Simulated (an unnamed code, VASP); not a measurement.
# Cross-check of C between VASP and the unnamed code, part 2 of 2

Aim: how closely do two programs agree when they are given the same cell, functional and k mesh? The cell is taken from a series of runs on this material, whose earlier steps may have relaxed, scaled, displaced or heated it; both programs get it as it stands.

VASP 6.6.1 and the unnamed code.

So far: Set-up; VASP: zone-centre phonons, PBEsol, pair 1.

### Step 3. The unnamed code: zone-centre phonons, PBEsol, pair 1

Level of this step: the unnamed code beside VASP: Kohn-Sham DFT, plane waves, PBEsol (unnamed code).

The unnamed code runs on its PAW soft_1 files.

The same cell, functional, mesh and smearing now go to the unnamed code, which takes its cutoff from its data sets.

File input.yaml:

```yaml
crystal:
  lattice:
    - [2.4094759837, 0.0, 0.0]
    - [-1.2047379918, 2.1292524609, 0.0]
    - [0.0, 0.0, 23.8]
  atoms:
    - { symbol: C, position: [0.3338866852, 0.6677733703, 0.4201680672] }
    - { symbol: C, position: [0.6661133148, 0.3322266297, 0.4201680672] }
  periodic: [true, true, false]
kpoints:
  mp_grid: { grid: [24, 24, 1] }
hamiltonian:
  xc: pbesol
  pseudopotentials: { kind: paw, paw: { folder: soft_1 }, xc_functional: pbe }
scf:
  occupations: { method: methfessel_paxton, width: 0.2 }
output:
  eigenvalues: true
phonons:
  method: dfpt
```

Run with:

```
$ dft run input.yaml --threads 4 --pin off --max-ram 16384MiB --backend cpu --events-out ev --progress --plain --runs-dir out
```

Numbers of over 12 decimals in the logs are rounded to 6 here.

What it wrote:

```text
Warning: crystal.symmetry: narrowed to the stabiliser of the run's FFT grids — unitary ops 8 → 4. A phonons.method: dfpt run fills in the rows of the dynamical matrix that it does not solve by its symmetry operations, which is exact only for operations that map its FFT grids onto themselves: filled in by any other, the frequencies could depend on the order in which like atoms are typed, or, by more than the grids' own error, on where the crystal sits among the grids' points. Excluded: 4 operations. The run can therefore solve more perturbations, solve them on more k-points, or both, and cost more. [rest of the remark cut]
Engine: dft, aarch64-unknown-linux-gnu
Pseudopotentials: kind: paw
Pseudopotential: C, paw, valence charge 4, recommended cutoff 420 eV (normal), soft_1/C.paw
Functional definition: PBEsol
  exchange = pbesol_x
  correlation = pbesol_c
Crystal: 2 atoms, lattice volume = 122.103 Å³
Basis set: ecut = 420 eV, 2309 PW (Γ), exchange–correlation on 36×36×320 points (8 copies of the dense FFT grid, shifted against one another)
Bands: 8, of which v1, the nominal top of the filled ones, is band 4 counted from 1 (3 counted from 0)
Symmetry: 8 space group operations
k-points: 157 of 576 (irreducible under 2 space group operations, time reversal used)
Non-local potential: C, projectors of the file, l = 0: 2, l = 1: 2, l = 2: 1
PAW form: soft (Blöchl's): semilocal exchange-correlation on the pseudo side does not see the compensation charge
PAW frozen core: C, regenerated for the run's functional, and the local potential with it (the file was generated under x = pbe(κ = 0.804, μ = 0.219515), c = pbe(β = 0.066725))
PAW one-centre angular grid: C, 110 points (default); XC on 64 Gauss nodes
Initial density: superposition of atomic densities (neutral atoms: chi_scale 0, normalization atom)
Initial wavefunctions: pseudopotential atomic-orbital guess
Functional: x = pbesol(κ = 0.804, μ = 0.123457), c = pbesol(β = 0.046)
SCF iter   1: F=—  HF=-494.626992 eV  |F-HF|=—  |Δ(HF+E_count)|=         —  Δρ=5.05e-2  dr2=2.83e0  ethr=3.10e-3  ⟨swp⟩=8.4  Hψ=13232  notcnv=0
preconditioner: auto → none  [insulator: Δε(μ)=0.228 eV  Ē_g=18.995 eV  σ=0.200 eV  W_gap=0.81  n_scr=12 (ndim 8)  ℏωp=9.5 eV  f_vac=0.800  D(μ)=0.03/eV (n_scr^D=0)  ε∞_Penn≈1.3]
SCF iter   2: F=—  HF=-493.429040 eV  |F-HF|=—  |Δ(HF+E_count)|=    1.20e0  S|Δr|=    0.00e0  Δρ=1.77e-2  dr2=2.26e-1  ethr=3.10e-3  ⟨swp⟩=4.0  Hψ=4600  notcnv=0
SCF iter   3: F=—  HF=-493.353995 eV  |F-HF|=—  |Δ(HF+E_count)|=   7.50e-2  S|Δr|=    0.00e0  Δρ=3.34e-3  dr2=4.28e-3  ethr=2.82e-3  ⟨swp⟩=3.5  Hψ=3648  notcnv=0
SCF iter   4: F=—  HF=-493.353985 eV  |F-HF|=—  |Δ(HF+E_count)|=   1.01e-5  S|Δr|=    0.00e0  Δρ=2.43e-4  dr2=1.14e-4  ethr=5.35e-5  ⟨swp⟩=2.9  Hψ=2515  notcnv=0
SCF iter   5: F=—  HF=-493.353942 eV  |F-HF|=—  |Δ(HF+E_count)|=   4.33e-5  S|Δr|=    0.00e0  Δρ=3.38e-5  dr2=7.20e-7  ethr=1.42e-6  ⟨swp⟩=3.0  Hψ=2226  notcnv=0
SCF iter   6: F=—  HF=-493.353943 eV  |F-HF|=—  |Δ(HF+E_count)|=   4.90e-7  S|Δr|=    0.00e0  Δρ=6.66e-6  dr2=3.19e-8  ethr=9.00e-9  ⟨swp⟩=3.2  Hψ=2354  notcnv=0
SCF iter   7: F=—  HF=-493.353943 eV  |F-HF|=—  |Δ(HF+E_count)|=   8.83e-9  S|Δr|=    0.00e0  Δρ=7.77e-7  dr2=4.85e-10  ethr=3.99e-10  ⟨swp⟩=3.0  Hψ=2213  notcnv=0
SCF iter   8: F=—  HF=-493.353943 eV  |F-HF|=—  |Δ(HF+E_count)|=  6.98e-11  S|Δr|=    0.00e0  Δρ=1.30e-7  dr2=1.51e-11  ethr=6.06e-12  ⟨swp⟩=2.8  Hψ=2233  notcnv=0
SCF iter   9: F=-493.353943 eV  HF=-493.353943 eV  |F-HF|=1.02e-12  |Δ(HF+E_count)|=  3.01e-12  S|Δr|=    0.00e0  Δρ=2.76e-8  dr2=5.10e-13  ethr=1.00e-12  ⟨swp⟩=12.0  Hψ=12153  notcnv=0
SCF 1 converged in 9 iterations: F = -493.353943 eV  dr2 = 5.10e-13
  greatest PAW one-centre occupation: 0.679 electrons in one spin orbital (limit 2), on the C atom at site 1 (counted from 0), in its partial waves of l = 0
DFPT response loops at Γ: preconditioner auto → none (partly filled bands, converged f_vac=0.823); β = 0.50; Broyden in place of MSR1
SCF converged after 9 iterations
Stability not checked: this state was not tested for a lower state beside it, because cold or Methfessel-Paxton smearing, or corrected tetrahedra, fill the levels in a way that the test cannot read (fill_not_monotonic; see scf.lower_state_search)
Free energy (F): -493.353943 eV
Harris-Foulkes:  -493.353943 eV  (|F-HF|=1.02e-12)
Internal energy: -493.353796 eV  (E = F + TS)
E sigma→0 (E₀):  -493.353906 eV
Entropy (-TS):   -0.000146 eV (-0.073 meV/atom)
Fermi energy:    -4.217364 eV
Step filling:    the computed levels leave a gap of 0.2026 eV = 1.0 smearing widths at the electron count; against every level under it full and every level over it empty, smearing changes F+E_penalty+E_count by +0.030 meV and its σ→0 estimate by +0.067 meV
--- Per-component energies (eV) ---
  E_band       = -107.959471
  E_kinetic    = 178.746849
  E_local      = -6290.311306  (includes V_loc(G=0)·N_el)
  E_nonlocal   = 47.445013
  E_hartree    = 3043.998711
  E_xc         = -93.560209
  E_vxc        = -115.666131  (∫ρ·V_xc dr)
  E_paw        = -192.639617  (= ΣΔE_a)
  E_vpaw       = -16.171361  (= ΣTr[D̂ρ^β])
  E_aug_tail   = 0.000029  (compensation charges beyond the density's cutoff)
  E_ewald      = 2812.924532
  E_core_change = 0.042201  (= ΣΔE_core)
  E_smearing   = -0.000146  (= −TS)
  E_closure    = -0.000000  (closes the sum)
  Σ components = -493.353943   (vs F -493.353943, Δ=0.00e0)
--- Band table (eV; the first three rows and the last of 157) ---
  k-point 0: bands = ["-24.0218", "-12.1387", "-7.3308", "-7.0754", "-0.9338 (-0.9341°)", "-0.1533 (-0.1727°)", "0.4925", "0.7681"]
  k-point 1: bands = ["-23.9808", "-12.0889", "-7.5075", "-7.1645", "-0.8781 (-0.8784°)", "-0.0964 (-0.1157°)", "0.5497", "0.8251"]
  k-point 2: bands = ["-23.8577", "-11.9398", "-8.0091", "-7.4138", "-0.7109 (-0.7112°)", "0.0742 (0.0551°)", "0.7213", "0.9963"]
  k-point 156: bands = ["-19.5280", "-14.8912", "-13.3822", "-6.9713", "-1.3496", "5.3049 (5.3048°)", "5.9562", "6.9265"]
  ° read free of the cell's end (the report's vacuum.weakly_bound_levels)
--- Phonons (Γ-DFPT): 3 representative perturbations + reference, on 157 of 576 k-points (Σ response iterations 12) ---
  ASR residual: 4.319e-5 → 0.000e0 eV/Å²; symmetrization residual: 1.686e-7 eV/Å²
  The last average, over the group as it would stand without the narrowing to the FFT grids, took up to 1.421e-14 eV/Å² of the zone centre's force constants
  ASR residual per site (eV/Å²): 4.32e-5 4.32e-5
  Γ frequencies (cm⁻¹): 0.00 0.00 0.00 874.50 1613.81 1631.18
  non-analytic LO–TO correction: not included (Born effective charges unavailable; polar crystals: no LO–TO splitting at Γ)
```

The job ended after 14 s (4 threads of Arm Neoverse V1, shared host; peak memory 0.7 GiB).

In the SCF lines HF is the Harris–Foulkes energy and dr2 the Hartree energy of the density residual, in eV; the loop may stop once dr2 is under the threshold and the program's other checks hold. Hψ counts applications of the Hamiltonian.

### Step 4. Side by side

Known differences besides the potentials themselves: the unnamed code cuts the interaction across the vacuum, VASP repeats the sheet without a dipole correction; the cutoff is 420 eV in the unnamed code and 600 eV in VASP; the unnamed code makes its cores anew for this functional, VASP keeps those of its PBE data sets. Total energies have different zeros and are not compared.

Both answers:

```tsv
quantity	unnamed code	VASP	difference
optical mode 1 (cm⁻¹)	874.5	872.2	+0.26 %
optical mode 2 (cm⁻¹)	1613.8	1615.2	-0.09 %
optical mode 3 (cm⁻¹)	1631.2	1632.4	-0.08 %
```

Modes are paired by rising frequency, not by their patterns, so a pair may set unlike modes beside each other; they are those without the splitting of longitudinal modes. Where the cell holds vacuum, a pressure given here is an average over it and none of the material.

### Step 5. VASP: zone-centre phonons, PBEsol, pair 2

Second derivatives magnify differences that forces hide, and they need a tight electronic threshold.

File INCAR:

```
SYSTEM = C
PREC = Accurate
ENCUT = 600
EDIFF = 1E-08
NELM = 120
ISMEAR = 1
SIGMA = 0.2
LREAL = .FALSE.
ALGO = Normal
GGA = PS
NBANDS = 10
LORBIT = 11
LWAVE = .FALSE.
LCHARG = .FALSE.
ISIF = 2
IBRION = 8
LASPH = .TRUE.
GGA_COMPAT = .FALSE.
EFERMI = MIDGAP
NELMDL = -8
KPAR = 2
```

File POSCAR:

```
C
1.0
    2.4586489630      0.0000000000      0.0000000000
   -1.2293244815      2.0866674117      0.0000000000
    0.0000000000      0.0000000000     23.8000000000
C
2
Direct
    0.3327405224      0.6654810448      0.4201680672
    0.6672594776      0.3345189552      0.4201680672
```

File KPOINTS:

```
Automatic mesh
0
Gamma
24 24 1
0 0 0
```

PAW data sets: C (PBE family, release 64).

Run with:

```
$ mpirun -np 2 vasp_std
```

What it wrote:

```text
[banner, memory and clock lines left out]
running    2 mpi-ranks, on    1 nodes
[...]
[... a notice as in an earlier step ...]

 LDA part: xc-table for (Slater+PW92), standard interpolation
 POSCAR, INCAR and KPOINTS ok, starting setup
[...]
entering main loop
       N       E                     dE             d eps       ncg     rms          rms(c)
DAV:   1     0.675849815489E+02    0.67585E+02   -0.33695E+03  3148   0.634E+02
DAV:   2    -0.143891331987E+02   -0.81974E+02   -0.66409E+02  4468   0.122E+02
DAV:   3    -0.206110313511E+02   -0.62219E+01   -0.62169E+01  4392   0.490E+01
DAV:   4    -0.206752187339E+02   -0.64187E-01   -0.64181E-01  4986   0.562E+00
[...]
DAV:  23    -0.192612899439E+02   -0.10608E-06   -0.37202E-10  4208   0.119E-04    0.102E-04
DAV:  24    -0.192612900558E+02   -0.11193E-06   -0.12303E-09  3626   0.140E-04    0.179E-05
DAV:  25    -0.192612900598E+02   -0.39880E-08   -0.13279E-11  4216   0.225E-05
   1 F= -.19261290E+02 E0= -.19261243E+02  d E =-.140915E-03
[...]
RMM:   9    -0.119878350456E+00    0.19646E-05   -0.43898E-09  6226   0.363E-04    0.283E-05
RMM:  10    -0.119878379759E+00   -0.29303E-07    0.85777E-09  6780   0.147E-04    0.139E-05
RMM:  11    -0.119878380906E+00   -0.11472E-08    0.32103E-08  7045   0.113E-04    0.135E-05
 first order change of Fermi-energy   0.85353E-01
 force on displaced ion       1 direction 2 :   0.000 -59.539   0.000
 Linear response progress:
  Degree of freedom:   3/  3
       N       E                     dE             d eps       ncg     rms          rms(c)
RMM:   1    -0.150730627242E+00   -0.15073E+00    0.64395E-02  5648   0.206E+00
RMM:   2    -0.151128702897E+00   -0.39808E-03   -0.22701E-03  5560   0.317E-01    0.192E-01
RMM:   3    -0.150863916388E+00    0.26479E-03   -0.74914E-04  6003   0.171E-01    0.993E-02
RMM:   4    -0.151085032193E+00   -0.22112E-03   -0.37645E-04  5920   0.120E-01    0.181E-02
[...]
RMM:  11    -0.150918858175E+00   -0.79737E-07   -0.65257E-09  7210   0.259E-04    0.274E-05
RMM:  12    -0.150918888493E+00   -0.30318E-07   -0.23172E-09  7162   0.234E-04    0.104E-05
RMM:  13    -0.150918893736E+00   -0.52426E-08    0.21346E-08  7213   0.131E-04    0.499E-06
 first order change of Fermi-energy   0.38866E-04
 force on displaced ion       1 direction 3 :   0.000   0.002 -16.801
 Linear response finished
```

Hardware: 2 MPI ranks of Intel Xeon Platinum 8259CL at 2.50GHz (Skylake/Cascade Lake), shared host.

From OUTCAR (step 5):

```text
  Total        0.5566515      2.4576658     -0.0367322      0.0000000      0.0000000      0.0000000
  in kB        7.3041090     32.2482896     -0.4819826      0.0000000      0.0000000      0.0000000
  external PRESSURE =      13.0234720 kB  Pullay stress =       0.0000000 kB

 POSITION                                       TOTAL-FORCE (eV/Angst)
 -----------------------------------------------------------------------------------
      0.00000      1.38864     10.00000        -0.000000     -0.004317      0.000000
      1.22932      0.69803     10.00000         0.000000      0.004317      0.000000
 -----------------------------------------------------------------------------------
    total drift:                                0.000000      0.000000      0.000004

[... 1 part as in an earlier step ...]

[... 1 further part left out ...]
```

### Step 6. The unnamed code: zone-centre phonons, PBEsol, pair 2

The same cell, functional, mesh and smearing now go to the unnamed code, which takes its cutoff from its data sets.

The cell is taken from a series of runs on this material, whose earlier steps may have relaxed, scaled, displaced or heated it; both programs get it as it stands.

input.yaml, the sections that differ from step 3:

```yaml
crystal:
  lattice:
    - [2.458648963, 0.0, 0.0]
    - [-1.2293244815, 2.0866674117, 0.0]
    - [0.0, 0.0, 23.8]
  atoms:
    - { symbol: C, position: [0.3327405224, 0.6654810448, 0.4201680672] }
    - { symbol: C, position: [0.6672594776, 0.3345189552, 0.4201680672] }
  periodic: [true, true, false]
# kpoints, hamiltonian, scf, output, phonons: as in step 3
```

Run with:

```
$ dft run input.yaml --threads 4 --pin off --max-ram 16384MiB --backend cpu --events-out ev --progress --plain --runs-dir out
```

What it wrote:

```text
[...]
Crystal: 2 atoms, lattice volume = 122.103 Å³
Basis set: ecut = 420 eV, 2317 PW (Γ), exchange–correlation on 36×36×320 points (8 copies of the dense FFT grid, shifted against one another)
Bands: 8, of which v1, the nominal top of the filled ones, is band 4 counted from 1 (3 counted from 0)
Symmetry: 8 space group operations
[...]
Entropy (-TS):   -0.000142 eV (-0.071 meV/atom)
Fermi energy:    -4.217356 eV
[...]
--- Band table (eV; the first three rows and the last of 157) ---
[...]
° read free of the cell's end (the report's vacuum.weakly_bound_levels)
[...]
ASR residual: 2.978e-5 → 0.000e0 eV/Å²; symmetrization residual: 3.659e-7 eV/Å²
[...]
ASR residual per site (eV/Å²): 2.98e-5 2.98e-5
  Γ frequencies (cm⁻¹): 0.00 0.00 0.00 874.48 1604.06 1640.82
[...]
[key lines of the parts left out:]
SCF converged after 9 iterations
Free energy (F): -493.354017 eV
```

The job ended after 17 s (4 threads of Arm Neoverse V1, shared host; peak memory 0.7 GiB).

### Step 7. Side by side

The two programs side by side:

```tsv
quantity	unnamed code	VASP	difference
optical mode 1 (cm⁻¹)	874.5	872.2	+0.26 %
optical mode 2 (cm⁻¹)	1604.1	1605.8	-0.11 %
optical mode 3 (cm⁻¹)	1640.8	1641.9	-0.07 %
```

Modes are paired by rising frequency, not by their patterns, so a pair may set unlike modes beside each other; they are those without the splitting of longitudinal modes. Where the cell holds vacuum, a pressure given here is an average over it and none of the material.

### Step 8. The unnamed code: zone-centre phonons, PBEsol, pair 3

Second derivatives magnify differences that forces hide, and they need a tight electronic threshold.

The cell is taken from a series of runs on this material, whose earlier steps may have relaxed, scaled, displaced or heated it; both programs get it as it stands.

input.yaml, the sections that differ from step 6:

```yaml
crystal:
  lattice:
    - [2.4340624733, 0.0, 0.0]
    - [-1.2170312366, 2.1292524609, 0.0]
    - [0.0, 0.0, 23.8]
  atoms:
    - { symbol: C, position: [0.3335901444, 0.6671802888, 0.4201680672] }
    - { symbol: C, position: [0.6664098556, 0.3328197112, 0.4201680672] }
  periodic: [true, true, false]
# kpoints, hamiltonian, scf, output, phonons: as in step 6
```

What it wrote:

```text
[...]
Crystal: 2 atoms, lattice volume = 123.349 Å³
Basis set: ecut = 420 eV, 2329 PW (Γ), exchange–correlation on 36×36×320 points (8 copies of the dense FFT grid, shifted against one another)
Bands: 8, of which v1, the nominal top of the filled ones, is band 4 counted from 1 (3 counted from 0)
Symmetry: 8 space group operations
[...]
Entropy (-TS):   -0.000318 eV (-0.159 meV/atom)
Fermi energy:    -4.262461 eV
[...]
--- Band table (eV; the first three rows and the last of 157) ---
[...]
° read free of the cell's end (the report's vacuum.weakly_bound_levels)
[...]
ASR residual: 1.012e-4 → 0.000e0 eV/Å²; symmetrization residual: 7.221e-8 eV/Å²
[...]
ASR residual per site (eV/Å²): 1.01e-4 1.01e-4
  Γ frequencies (cm⁻¹): 0.00 0.00 0.00 876.30 1580.18 1591.52
[...]
[key lines of the parts left out:]
SCF converged after 8 iterations
Free energy (F): -493.372059 eV
```

Run time: 15 s. Hardware: 4 threads of Arm Neoverse V1, shared host; peak memory 0.7 GiB.

### Step 9. VASP: zone-centre phonons, PBEsol, pair 3

The same cell, functional, mesh and smearing now go to VASP, with its own data sets.

INCAR is that of step 5.

File POSCAR:

```
C
1.0
    2.4340624733      0.0000000000      0.0000000000
   -1.2170312366      2.1292524609      0.0000000000
    0.0000000000      0.0000000000     23.8000000000
C
2
Direct
    0.3335901444      0.6671802888      0.4201680672
    0.6664098556      0.3328197112      0.4201680672
```

KPOINTS is that of step 5.

Run with:

```
$ mpirun -np 2 vasp_std
```

What it wrote:

```text
[... set-up lines as in an earlier step ...]
 entering main loop
       N       E                     dE             d eps       ncg     rms          rms(c)
DAV:   1     0.662680773376E+02    0.66268E+02   -0.33966E+03  3164   0.637E+02
DAV:   2    -0.146158224816E+02   -0.80884E+02   -0.65800E+02  4536   0.120E+02
DAV:   3    -0.205741170239E+02   -0.59583E+01   -0.59462E+01  4448   0.480E+01
DAV:   4    -0.206302423681E+02   -0.56125E-01   -0.56116E-01  5090   0.526E+00
[...]
DAV:  23    -0.192806929728E+02   -0.11925E-06   -0.55387E-10  4044   0.118E-04    0.317E-05
DAV:  24    -0.192806930293E+02   -0.56448E-07   -0.48590E-10  3502   0.939E-05    0.132E-05
DAV:  25    -0.192806930351E+02   -0.58428E-08   -0.21823E-11  4058   0.260E-05
   1 F= -.19280693E+02 E0= -.19280587E+02  d E =-.317622E-03
 Linear response reoptimize wavefunctions to high precision
DAV:   1    -0.192806930374E+02   -0.22894E-08    0.94032E-13  3336   0.215E-05
DAV:   2    -0.192806930374E+02    0.25011E-10    0.86225E-12  4990   0.662E-07
 Linear response DOF=           3
 Linear response progress:
[...]
RMM:  12    -0.119096311746E+00   -0.60574E-07   -0.36523E-08  7055   0.568E-05    0.535E-06
RMM:  13    -0.119096290669E+00    0.21077E-07    0.10817E-08  7060   0.581E-05    0.174E-06
RMM:  14    -0.119096294252E+00   -0.35826E-08    0.25562E-08  7114   0.524E-05    0.136E-06
 first order change of Fermi-energy  -0.45123E-01
 force on displaced ion       1 direction 2 :  -0.000 -55.289   0.000
 Linear response progress:
  Degree of freedom:   3/  3
       N       E                     dE             d eps       ncg     rms          rms(c)
RMM:   1    -0.149958895226E+00   -0.14996E+00    0.62542E-02  5620   0.206E+00
RMM:   2    -0.150367134742E+00   -0.40824E-03   -0.22435E-03  5553   0.315E-01    0.189E-01
RMM:   3    -0.150129137614E+00    0.23800E-03   -0.71645E-04  6035   0.167E-01    0.976E-02
RMM:   4    -0.150349633997E+00   -0.22050E-03   -0.36375E-04  5912   0.117E-01    0.177E-02
[...]
RMM:  11    -0.150184514069E+00   -0.69310E-07   -0.86264E-09  7198   0.247E-04    0.269E-05
RMM:  12    -0.150184536417E+00   -0.22348E-07   -0.54186E-09  7165   0.224E-04    0.102E-05
RMM:  13    -0.150184543067E+00   -0.66503E-08    0.66780E-09  7204   0.125E-04    0.497E-06
 first order change of Fermi-energy   0.45217E-04
 force on displaced ion       1 direction 3 :  -0.000  -0.000 -16.868
 Linear response finished
```

OUTCAR, selected parts (step 9):

```text
  Total        1.2473830      0.3018102     -0.0363007      0.0000000      0.0000000      0.0000000
  in kB       16.2022211      3.9202039     -0.4715092      0.0000000      0.0000000      0.0000000
  external PRESSURE =       6.5503053 kB  Pullay stress =       0.0000000 kB

 POSITION                                       TOTAL-FORCE (eV/Angst)
 -----------------------------------------------------------------------------------
      0.00000      1.42060     10.00000         0.000000      0.002325      0.000000
      1.21703      0.70866     10.00000        -0.000000     -0.002325      0.000000
 -----------------------------------------------------------------------------------
    total drift:                                0.000000      0.000000      0.000003

[... 1 part as in an earlier step ...]

[... 1 further part left out ...]
```

### Step 10. Side by side

Both answers:

```tsv
quantity	unnamed code	VASP	difference
optical mode 1 (cm⁻¹)	876.3	874.0	+0.27 %
optical mode 2 (cm⁻¹)	1580.2	1582.3	-0.13 %
optical mode 3 (cm⁻¹)	1591.5	1594.4	-0.18 %
```

Modes are paired by rising frequency, not by their patterns, so a pair may set unlike modes beside each other; they are those without the splitting of longitudinal modes. Where the cell holds vacuum, a pressure given here is an average over it and none of the material.

### Step 11. What came out

```
r.m.s. difference of the optical zone-centre modes, each program's sorted by frequency (zone-centre phonons, PBEsol, pair 1) : 1.7 cm⁻¹
r.m.s. difference of the optical zone-centre modes, each program's sorted by frequency (zone-centre phonons, PBEsol, pair 2) : 1.8 cm⁻¹
r.m.s. difference of the optical zone-centre modes, each program's sorted by frequency (zone-centre phonons, PBEsol, pair 3) : 2.4 cm⁻¹
```

What this shows: The r.m.s. difference of the optical zone-centre modes, each program's sorted by frequency is 1.7 cm⁻¹ (zone-centre phonons, PBEsol, pair 1). 1 further pair of this series is not shown here. How closely two codes agree says nothing of how well the functional describes the real material.

[Lines on the potential files, build, host, timing and source positions are cut from VASP's logs without a mark.]

[Logs are printed without paths, hosts, clocks, repeated set-up lines and the standing remarks that a program may print on its own settings, such as how far it seeks lower states.]

[Hosts, paths, dates, database ids (printed as entryN), source tags and the programs' standing remarks are cut or masked in the printed files.]

[VASP runs that did not converge can be left out without a line of their own.]
